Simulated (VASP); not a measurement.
# AlIn: structure and properties in VASP, part 2 of 4

Aim: relax AlIn, then compute properties on the relaxed cell. The cell is invented: it takes the structure of COD entry 9012002, Al (space group 225 there), with some of its atoms replaced by other elements, volume scaled by an estimate. It may not be a known or stable phase. Left out of this account: 1 further run (elastic: elastic constants of a metal on too coarse a mesh).

VASP 6.6.1, plane waves and PAW; the level of theory is named at each step.

Still holding for the runs below: The k-mesh is coarse for a metal.

So far. Step 2 (Full relaxation (PBE + D3(BJ))): It ends with forces that vanish by symmetry and a pressure of 0.02 GPa. Step 3 (Second relaxation): It ends with forces that vanish by symmetry and a pressure of 0.04 GPa. The volume moved by under 0.01 %: the run met its threshold at the first step. The relaxed cell has a = 3.140, c = 14.883 Å (conventional setting).

### Step 4. Density, ELF and potential (PBE + D3(BJ))

Level of this step: PBE with D3(BJ); plane waves and PAW (In_d, Al); invented cell (VASP).

The relaxed cell gets a fresh self-consistent run, on a basis set for its own volume, to fix the density and to check the remaining stress.

The input, INCAR:

```
SYSTEM = AlIn
PREC = Accurate
ENCUT = 400
EDIFF = 1E-06
NELM = 100
ISMEAR = 1
SIGMA = 0.2
LREAL = .FALSE.
ALGO = Normal
GGA = PE
IVDW = 12
NBANDS = 14
LORBIT = 11
LWAVE = .FALSE.
LCHARG = .TRUE.
ISIF = 2
LELF = .TRUE.
LVHAR = .TRUE.
```

The input, POSCAR:

```
AlIn
1.0
    1.5700117919      0.9064465109      4.9610481881
   -1.5700117919      0.9064465109      4.9610481881
    0.0000000000     -1.8128930218      4.9610481881
In Al
1 1
Direct
    0.5000000000      0.5000000000      0.5000000000
    0.0000000000      0.0000000000      0.0000000000
```

The input, KPOINTS:

```
Automatic mesh
0
Gamma
7 7 7
0 0 0
```

PAW data sets: In_d and Al (PBE family, release 64).

The run is started by

```
> mpirun -np 1 vasp_std
```

The log of the run:

```text
[... set-up lines as in an earlier step ...]
 entering main loop
       N       E                     dE             d eps       ncg     rms          rms(c)
[... 11 cycles as in an earlier step ...]
   1 F= -.66177042E+01 E0= -.66165133E+01  d E =-.357248E-02
```

The job ended after 12 s (1 MPI rank of Intel Xeon 6975P-C (Granite Rapids), shared host; peak memory 0.21 GiB).

From OUTCAR (step 4):

```text
The static configuration has the point symmetry D_3d.

 Found     44 irreducible k-points:

   NELECT =      16.0000    total number of electrons

 E-fermi :   7.8571

 Edisp (eV)   -0.67198

[... 20 parts as in an earlier step ...]
```

This step gave:

```yaml
scf_cycles: 11
```

Valence electrons inside each PAW sphere by angular momentum. Sphere charges, by row:

```csv
atom,s (e),p (e),d (e),tot (e)
In1,0.955,0.63,9.868,11.45
Al2,0.479,0.259,0,0.737
```

Electrostatic potential energy in the ac plane of the conventional cell at fractional y = 0.000, with atoms of In and Al within 0.2 Å of it. With pseudopotentials it is smooth inside the atoms' cores, unlike the true potential.

Ten even steps from '_' (-76 eV) to '@' (2 eV), each cell a mean:
```
..::==##%%@@@@@@@@@@%%**--::
%%%%@@@@@@@@@@@@@@@@@@@@%%%%
@@@@@@@@@@@@@@@@@@@@@@@@@@@@
@@@@@@@@@@%%######%%@@@@@@@@
@@@@@@@@@@%%####%%%%@@@@@@@@
@@@@@@@@@@@@@@@@@@@@@@@@@@@@
@@@@@@@@@@@@@@@@@@@@@@@@@@@@
@@@@@@@@@@%%%%%%%%@@@@@@@@@@
@@@@@@@@@@@@%%%%%%@@@@@@@@@@
@@@@@@@@@@@@@@@@@@@@@@@@@@@@
++++##%%@@@@@@@@@@@@@@%%**++
____..==##@@@@@@@@%%**--____
____::++##@@@@@@@@@@##==..__
####%%@@@@@@@@@@@@@@@@%%%%##
@@@@@@@@@@@@@@@@@@@@@@@@@@@@
@@@@@@@@@@%%%%%%%%@@@@@@@@@@
@@@@@@@@@@@@%%%%%%@@@@@@@@@@
@@@@@@@@@@@@@@@@@@@@@@@@@@@@
@@@@@@@@@@@@@@@@@@@@@@@@@@@@
@@@@@@@@@@%%######%%@@@@@@@@
@@@@@@@@@@%%####%%%%@@@@@@@@
@@@@@@@@@@@@@@@@@@@@@@@@@@@@
####%%@@@@@@@@@@@@@@@@%%%%##
____--**%%@@@@@@@@@@%%++::__
```
Columns run along a (3.1 Å; values clipped at the 3rd and 97th percentile), rows up along c (14.9 Å), edges of the conventional cell, whose origin can differ from the input's. Atoms in or near the plane, at fractional coordinates: In at (0.00, 0.50), Al at (0.00, 0.00).

Valence density in the ac plane of the conventional cell at fractional y = 0.000, with atoms of In and Al within 0.2 Å of it. It is the smooth field of the valence electrons, not physical close to the nuclei.

Ten steps, logarithmic in the rise over the least value, from '0' (0.04 × 1e0 e/Å³) to '9' (9.05 × 1e0 e/Å³), each cell a mean:
```
01122111112111
22211111111122
11112222222111
11122344332211
11122333332211
00111222211110
00111112111110
11111222221111
11111222211111
22111111111112
65432111122355
99864221234789
98753221224689
44322111112234
11111111111111
11111222221111
11111222211111
00111111111110
01112222221111
11122344332211
11122333332211
11111122211111
22221111111222
00122111112110
```
Columns run along a (3.1 Å), rows up along c (14.9 Å), edges of the conventional cell, whose origin can differ from the input's. Atoms in or near the plane, at fractional coordinates: In at (0.00, 0.50), Al at (0.00, 0.00).

ELF in the ac plane of the conventional cell at fractional y = 0.000, with atoms of In and Al within 0.2 Å of it. It is the smooth field of the valence electrons, not physical close to the nuclei.

Values, 24 rows by 14 columns, each cell a mean:
```
0.24 0.29 0.45 0.60 0.63 0.57 0.50 0.47 0.51 0.60 0.63 0.56 0.39 0.27
0.58 0.58 0.57 0.53 0.47 0.39 0.34 0.33 0.35 0.42 0.49 0.55 0.58 0.58
0.40 0.39 0.37 0.34 0.30 0.28 0.27 0.27 0.27 0.29 0.31 0.35 0.38 0.39
0.29 0.29 0.28 0.26 0.28 0.32 0.33 0.34 0.33 0.31 0.27 0.27 0.29 0.29
0.23 0.24 0.25 0.25 0.27 0.30 0.32 0.33 0.32 0.29 0.26 0.25 0.25 0.23
0.15 0.16 0.21 0.26 0.29 0.32 0.33 0.34 0.33 0.31 0.28 0.24 0.19 0.16
0.19 0.21 0.27 0.36 0.44 0.52 0.55 0.57 0.55 0.50 0.42 0.33 0.25 0.20
0.35 0.38 0.46 0.54 0.61 0.65 0.66 0.67 0.66 0.64 0.59 0.52 0.43 0.37
0.42 0.44 0.49 0.55 0.60 0.62 0.61 0.61 0.62 0.62 0.59 0.53 0.47 0.43
0.34 0.35 0.37 0.39 0.42 0.43 0.43 0.43 0.43 0.43 0.41 0.38 0.36 0.34
0.27 0.28 0.31 0.31 0.29 0.29 0.30 0.29 0.30 0.29 0.30 0.31 0.30 0.27
0.09 0.06 0.13 0.27 0.33 0.27 0.27 0.28 0.26 0.29 0.33 0.23 0.09 0.05
0.11 0.10 0.18 0.29 0.32 0.27 0.27 0.28 0.27 0.28 0.32 0.27 0.15 0.10
0.30 0.30 0.32 0.31 0.31 0.32 0.32 0.31 0.32 0.31 0.31 0.31 0.31 0.30
0.37 0.38 0.41 0.44 0.47 0.49 0.49 0.49 0.49 0.48 0.46 0.43 0.40 0.38
0.42 0.44 0.50 0.57 0.62 0.64 0.64 0.63 0.64 0.64 0.61 0.55 0.48 0.43
0.31 0.34 0.41 0.50 0.58 0.63 0.66 0.66 0.65 0.62 0.56 0.47 0.38 0.33
0.16 0.18 0.24 0.31 0.39 0.46 0.49 0.50 0.49 0.44 0.37 0.29 0.21 0.17
0.16 0.18 0.22 0.25 0.28 0.29 0.30 0.31 0.30 0.29 0.27 0.24 0.20 0.17
0.25 0.26 0.26 0.25 0.28 0.32 0.34 0.34 0.33 0.30 0.27 0.25 0.26 0.25
0.31 0.31 0.30 0.27 0.27 0.30 0.32 0.32 0.32 0.29 0.27 0.28 0.30 0.31
0.46 0.45 0.42 0.38 0.33 0.30 0.28 0.27 0.28 0.31 0.35 0.39 0.43 0.45
0.55 0.57 0.59 0.58 0.53 0.44 0.38 0.36 0.39 0.47 0.55 0.59 0.59 0.56
0.13 0.18 0.37 0.57 0.65 0.60 0.53 0.50 0.54 0.62 0.64 0.53 0.30 0.16
```
Columns run along a (3.1 Å), rows up along c (14.9 Å), edges of the conventional cell, whose origin can differ from the input's. Atoms in or near the plane, at fractional coordinates: In at (0.00, 0.50), Al at (0.00, 0.00).

In this run the pressure is 0.04 GPa, small enough to go on.

### Step 5. Bands along the symmetry lines (PBE + D3(BJ))

Levels along the symmetry lines show where the bands peak and cross; KPOINTS_OPT computes them in the converged potential.

The input, INCAR:

```
SYSTEM = AlIn
PREC = Accurate
ENCUT = 400
EDIFF = 1E-06
NELM = 100
ISMEAR = 1
SIGMA = 0.2
LREAL = .FALSE.
ALGO = Normal
GGA = PE
IVDW = 12
NBANDS = 20
LORBIT = 11
LWAVE = .FALSE.
LCHARG = .FALSE.
```

POSCAR is that of step 4.

KPOINTS is that of step 4.

The input, KPOINTS_OPT:

```
Line mode
16
Line-mode
Reciprocal
  0.00000000   0.00000000   0.00000000 GAMMA
  0.50000000   0.00000000   0.00000000 L

  0.50000000   0.00000000   0.00000000 L
  0.50000000   0.18892262  -0.18892262 B1

  0.81107738   0.50000000   0.18892262 B
  0.50000000   0.50000000   0.50000000 Z

  0.50000000   0.50000000   0.50000000 Z
  0.00000000   0.00000000   0.00000000 GAMMA

  0.00000000   0.00000000   0.00000000 GAMMA
  0.34446131   0.00000000  -0.34446131 X

  0.65553869   0.34446131   0.00000000 Q
  0.50000000   0.50000000   0.00000000 F

  0.50000000   0.50000000   0.00000000 F
  0.65553869   0.65553869   0.18892262 P1

  0.65553869   0.65553869   0.18892262 P1
  0.50000000   0.50000000   0.50000000 Z

  0.50000000   0.00000000   0.00000000 L
  0.81107738   0.34446131   0.34446131 P
```

The run is started by

```
> mpirun -np 1 vasp_std
```

The log of the run:

```text
[... set-up lines as in an earlier step ...]
 entering main loop
       N       E                     dE             d eps       ncg     rms          rms(c)
DAV:   1     0.968882660294E+02    0.96888E+02   -0.55560E+03  1836   0.754E+02
DAV:   2     0.200208265716E+00   -0.96688E+02   -0.89186E+02  1904   0.229E+02
DAV:   3    -0.587460666397E+01   -0.60748E+01   -0.60175E+01  2192   0.534E+01
DAV:   4    -0.601989707328E+01   -0.14529E+00   -0.14515E+00  2164   0.783E+00
DAV:   5    -0.602625889037E+01   -0.63618E-02   -0.63611E-02  2444   0.165E+00    0.365E+00
DAV:   6    -0.596170375344E+01    0.64555E-01   -0.72836E-02  2424   0.431E+00    0.195E+00
DAV:   7    -0.594737430809E+01    0.14329E-01   -0.21200E-02  2532   0.174E+00    0.345E-01
DAV:   8    -0.594597900808E+01    0.13953E-02   -0.16272E-03  2512   0.407E-01    0.168E-01
DAV:   9    -0.594572125516E+01    0.25775E-03   -0.21379E-04  1968   0.100E-01    0.343E-02
DAV:  10    -0.594572223505E+01   -0.97990E-06   -0.11817E-05  2412   0.205E-02    0.147E-02
DAV:  11    -0.594572245678E+01   -0.22172E-06   -0.78542E-07  1308   0.941E-03
   1 F= -.66177041E+01 E0= -.66165133E+01  d E =-.357250E-02
 Start KPOINTS_OPT (optional k-point list driver)
k-point batch [1-44\144]
       N       E                     dE             ncg
DAV:   1     0.258869205320E+04   -0.16455E+05     1840
DAV:   2    -0.158345949075E+04   -0.41722E+04     1892
DAV:   3    -0.186325242816E+04   -0.27979E+03     2208
DAV:   4    -0.187011256828E+04   -0.68601E+01     2204
DAV:   5    -0.187044874479E+04   -0.33618E+00     2496
DAV:   6    -0.187045585960E+04   -0.71148E-02     2300
DAV:   7    -0.187045592404E+04   -0.64444E-04     2496
DAV:   8    -0.187045592451E+04   -0.47363E-06     1820
[...]
k-point batch [133-144\144]
       N       E                     dE             ncg
DAV:   1     0.150395676612E+05   -0.62817E+04      496
DAV:   2     0.139639808552E+05   -0.10756E+04      488
DAV:   3     0.138950151738E+05   -0.68966E+02      556
DAV:   4     0.138933079916E+05   -0.17072E+01      576
DAV:   5     0.138932294974E+05   -0.78494E-01      656
DAV:   6     0.138932274523E+05   -0.20451E-02      656
DAV:   7     0.138932274357E+05   -0.16642E-04      652
DAV:   8     0.138932274356E+05   -0.15118E-06      492
```

Run time: 45 s. Hardware: 1 MPI rank; peak memory 0.22 GiB.

OUTCAR, selected parts (step 5):

```text
   k-points           NKPTS =     44   k-points in BZ     NKDIM =     44   number of bands    NBANDS=     20

   NELECT =      16.0000    total number of electrons

 E-fermi :   7.8571

 k-point     2 :       0.1429   -0.0000    0.0000
  band No.  band energies     occupation
    ...
      4      -6.6233      2.00000
      5      -6.5714      2.00000
      6      -2.0165      2.00000
      7       3.8989      2.00000
      8       5.1044      2.00000
      9      13.1794      0.00000
     10      15.4106      0.00000
     11      15.9978      0.00000
     12      17.1167      0.00000
     13      17.5338      0.00000
    ...

 Edisp (eV)   -0.67198

  Total       0.01653     0.01653    -0.00520    -0.00000     0.00000     0.00000
  in kB       0.62501     0.62501    -0.19651    -0.00000     0.00000     0.00000
  external pressure =        0.35 kB  Pullay stress =        0.00 kB

 POSITION                                       TOTAL-FORCE (eV/Angst)
 -----------------------------------------------------------------------------------
      0.00000      0.00000      7.44157        -0.000000      0.000000      0.000000
      0.00000      0.00000      0.00000         0.000000     -0.000000     -0.000000
 -----------------------------------------------------------------------------------
    total drift:                                0.000000     -0.000000      0.000000

  FREE ENERGIE OF THE ION-ELECTRON SYSTEM (eV)
  ---------------------------------------------------
  free  energy   TOTEN  =        -6.6177041421 eV

  energy  without entropy=       -6.6141316406  energy(sigma->0) =       -6.61651331

[... 11 parts as in an earlier step ...]

[... 5 further parts left out ...]
```

Spin-orbit coupling is off here; with elements this heavy it splits and shifts levels by tenths of an eV or more.

Numbers from this step:

```
bands    : 20
pressure : 0.03512 GPa
```

Electronic bands along the path, in eV, zero at the Fermi level; # counts the bands kept:

```csv
point,#1,#2,#3,#4,#5,#6,#7
Γ,-10.32,-3.82,-3.77,8.80,8.80,10.86,10.86
0.47 of the way,-9.12,-3.61,-1.66,2.49,5.52,6.70,8.20
L,-4.80,-4.70,-0.74,-0.26,3.26,3.82,5.80
0.47 of the way,-4.28,-4.24,-0.22,0.14,1.94,2.10,3.83
B1,-3.01,-2.51,-2.22,-2.16,1.64,1.90,5.53
jump to B,-3.01,-2.51,-2.22,-2.16,1.64,1.90,5.53
0.47 of the way,-7.26,-6.53,2.09,2.25,5.23,5.39,6.14
Z,-9.04,-8.29,3.53,4.24,9.24,9.24,9.40
0.47 of the way,-9.88,-6.75,-0.02,8.14,8.92,8.92,10.07
Γ,-10.32,-3.82,-3.77,8.80,8.80,10.86,10.86
0.53 of the way,-8.13,-1.83,-1.62,1.64,2.46,3.99,4.27
X,-3.08,-2.62,-2.39,-0.90,-0.09,3.32,3.82
jump to Q,-3.08,-2.62,-2.39,-0.90,-0.09,3.32,3.82
0.53 of the way,-4.07,-3.64,-2.21,-1.33,1.33,5.24,7.07
F,-4.36,-4.01,-2.58,-1.57,4.23,4.88,6.38
0.47 of the way,-4.32,-3.97,-3.12,-0.95,4.28,4.63,6.46
P1,-4.29,-4.00,-3.72,0.23,4.03,4.45,6.59
0.47 of the way,-7.72,-6.96,1.79,4.88,5.05,5.78,5.91
Z,-9.04,-8.29,3.53,4.24,9.24,9.24,9.40
jump to L,-4.80,-4.70,-0.74,-0.26,3.26,3.82,5.80
0.47 of the way,-4.63,-4.57,-2.27,1.42,1.96,5.03,5.45
P,-4.29,-4.00,-3.72,0.23,4.03,4.45,6.59
```

Of the projections kept (In, Al), the largest for each band there; the rest of the weight can lie on other orbitals:

```csv
point,#1,#2,#3,#4,#5,#6,#7
Γ,In 0.76,In 0.71,In 0.62,Al 0.74,Al 0.74,In 1.00,In 1.00
L,In 0.55,In 0.85,In 0.75,In 0.61,In 0.75,In 0.55,Al 0.89
B1,In 0.94,Al 0.69,In 0.55,In 0.83,In 0.62,In 0.72,In 0.52
B,In 0.94,Al 0.69,In 0.55,In 0.83,In 0.62,In 0.72,In 0.52
Z,In 0.95,Al 0.73,In 0.83,In 0.51,Al 0.89,Al 0.89,In 1.00
Γ,In 0.76,In 0.71,In 0.62,Al 0.74,Al 0.74,In 1.00,In 1.00
```

The electronic bands as a text plot (rows in eV, shown from -8.0 to 6.9 only; labels by their first letter):

```
    6.6 | * ** *        ***** *        **      * * *****  *   ***
    6.0 |     ****      ****     *       *      **      ** *   *
    5.3 |  *    * *   **  ****          *       ***    ***    *
    4.7 |    *    ****       *          *       *  ** ** ***   **
    4.1 |        ** **   **  ****        **    *    **  *  ****
    3.5 |   * *  ***     *    ***        * *   *   *      * **  *
    2.9 |          *    *   *              *  *               *
    2.2 |      **   *      *     *        * * *   *    *       *
    1.6 |    *        **                  ****           *     *
    1.0 |       *    **   *                ***        *
    0.4 |     **    **    *       *          **  *            * *
   -0.2 |        *****   *                  * ***    *  *
   -0.9 |     *  **                *       *** *
   -1.5 |    * **     * *                 ** *  *****  *      *
   -2.1 |   *          *                  *   ** **
   -2.7 |  *   *      **            *   **    ***  **          *
   -3.3 |**  ** *     *               **       ***   **         *
   -4.0 |****       **  *            **       *  *****          *
   -4.6 |        ***                *              ** *       ***
   -5.2 |                *                   *         *
   -5.8 |       *        **        *                   *
   -6.4 |                 **                *           *
   -7.1 |      *           **     *                     **
   -7.7 |                   **   *         *             ***
         Γ       L    B|B       Z    Γ        X|Q   FP      Z|L P
```

There is no gap at this level.

[end of part 2 of 4]

[Lines on the potential files, build, host, timing and source positions are cut from VASP's logs without a mark.]

[Logs are printed without paths, hosts, clocks, repeated set-up lines and the standing remarks that a program may print on its own settings, such as how far it seeks lower states.]

[Hosts, paths, dates, database ids (printed as entryN), source tags and the programs' standing remarks are cut or masked in the printed files.]

[A measured line is paired with the nearest computed mode of its activity, which favours agreement.]

[In band tables of VASP the shares of atoms and orbitals are scaled to a sum of 1 inside the atoms' spheres.]
